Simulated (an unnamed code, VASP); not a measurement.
**Te2Pt in VASP and in the unnamed code**

```
CELL_PARAMETERS angstrom
3.83210 0.00000 0.00000
-1.91605 3.31870 0.00000
0.00000 0.00000 23.79124
ATOMIC_POSITIONS crystal
Pt 0.00000 0.00000 0.25525
Pt 0.83333 0.33333 0.54089
Te 0.33333 0.66667 0.32136
Te 0.33333 0.66667 0.18915
Te 0.50000 0.66667 0.60700
Te 0.50000 0.66667 0.47478
```

Alike in both runs: task single point; functional RPBE; dispersion D3(BJ); k mesh 9 × 9 × 1; occupations gaussian, width 0.1 eV; no spin polarisation; Hubbard terms Pt d U = 6.0 eV.

```csv
,VASP,unnamed code
version,VASP 6.6.1,unnamed code
potentials or method,"VASP PAW PBE potentials, release 64 (Pt, Te)","scalar-relativistic, plane waves, PAW"
plane-wave cutoff (eV),400,420
valence electrons in the cell,44,100
```

The unnamed code gave:

```
gap on the k mesh at the Fermi level (eV) : none
rms of the force components (eV/Å)        : 0.561
```

**Question.** What did VASP give for the same quantities?

**Answer.** gap on the k mesh at the Fermi level (eV): none; rms of the force components (eV/Å): 0.761.

VASP's potentials were made for PBE, not for RPBE. The programs project onto different local orbitals, so the same U acts differently, and such runs can settle in different states. A gap of «none» marks a metal or a gap that the smearing closes. VASP's potentials hold 44 valence electrons a cell and the unnamed code's 100, so a difference there can come from the potentials and not from the codes. The unnamed code's warnings: filled band counts differ across k points.

Neither program's run includes spin-orbit coupling.

How long it took:

|  | VASP | unnamed code |
| --- | --- | --- |
| wall time | not given | 20 s |
| run on | 1 core | 2 threads |
| processor | Intel Xeon Platinum 8488C (Sapphire Rapids) | Intel Xeon Platinum 8488C (Sapphire Rapids) |
| launch command | `mpirun -np 1 vasp_std > vasp.out` | `dft run input.yaml --threads 2 --pin off --max-ram 6144MiB --backend cpu --events-out ev --progress --plain --runs-dir out` |

Each run was timed once on a host shared with other jobs, which can slow it. A time includes anything else that the run computed. The unnamed code was a development build.
